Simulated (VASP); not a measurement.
```yaml
crystal:
  lattice:
    - [3.54922, 0.00000, 0.00000]
    - [-1.77461, 3.07372, 0.00000]
    - [0.00000, 0.00000, 17.61663]
  atoms:
    - { symbol: Te, position: [0.33333, 0.66667, 0.89726] }
    - { symbol: Te, position: [0.33333, 0.66667, 0.10274] }
    - { symbol: Mo, position: [0.00000, 0.00000, 0.00000] }
```

Level of theory: PBE GGA, VASP's PBE PAW potentials (set 64) (plane waves; VASP). Numerical set-up: 400 eV cut-off, Gaussian smearing of 0.050 eV, potentials Te Mo_sv.

The cell holds a wide vacuum, so values per volume refer to the whole cell. Unless said otherwise, spin-orbit coupling is left out, though it shifts the bands of the heavy elements here.

Problem. Give the energies of bands 7 to 16 at the high-symmetry points, in eV from the valence-band maximum.

Solution. 
```json
[
 {"band": "7", "Γ": "-4.92", "M": "-5.35", "K": "-4.46", "A": "-4.92", "L": "-5.35", "H": "-4.46"},
 {"band": "8", "Γ": "-1.72", "M": "-4.50", "K": "-4.33", "A": "-1.72", "L": "-4.50", "H": "-4.33"},
 {"band": "9", "Γ": "-1.64", "M": "-3.29", "K": "-3.76", "A": "-1.64", "L": "-3.29", "H": "-3.76"},
 {"band": "10", "Γ": "-1.64", "M": "-2.27", "K": "-2.92", "A": "-1.64", "L": "-2.27", "H": "-2.92"},
 {"band": "11", "Γ": "-0.87", "M": "-1.62", "K": "-2.90", "A": "-0.87", "L": "-1.62", "H": "-2.90"},
 {"band": "12", "Γ": "-0.87", "M": "-0.73", "K": "-1.72", "A": "-0.87", "L": "-0.73", "H": "-1.72"},
 {"band": "13", "Γ": "-0.46", "M": "-0.30", "K": "0.00", "A": "-0.46", "L": "-0.30", "H": "0.00"},
 {"band": "14", "Γ": "3.06", "M": "1.41", "K": "1.09", "A": "3.06", "L": "1.41", "H": "1.09"},
 {"band": "15", "Γ": "3.06", "M": "1.74", "K": "1.88", "A": "3.06", "L": "1.74", "H": "1.88"},
 {"band": "16", "Γ": "3.34", "M": "3.26", "K": "2.51", "A": "3.34", "L": "3.26", "H": "2.51"}
]
```

The gap is direct, 1.09 eV, from the valence maximum at K to the conduction minimum at K.

The cell is a sheet with vacuum, built from a database entry that may be metastable or hypothetical.
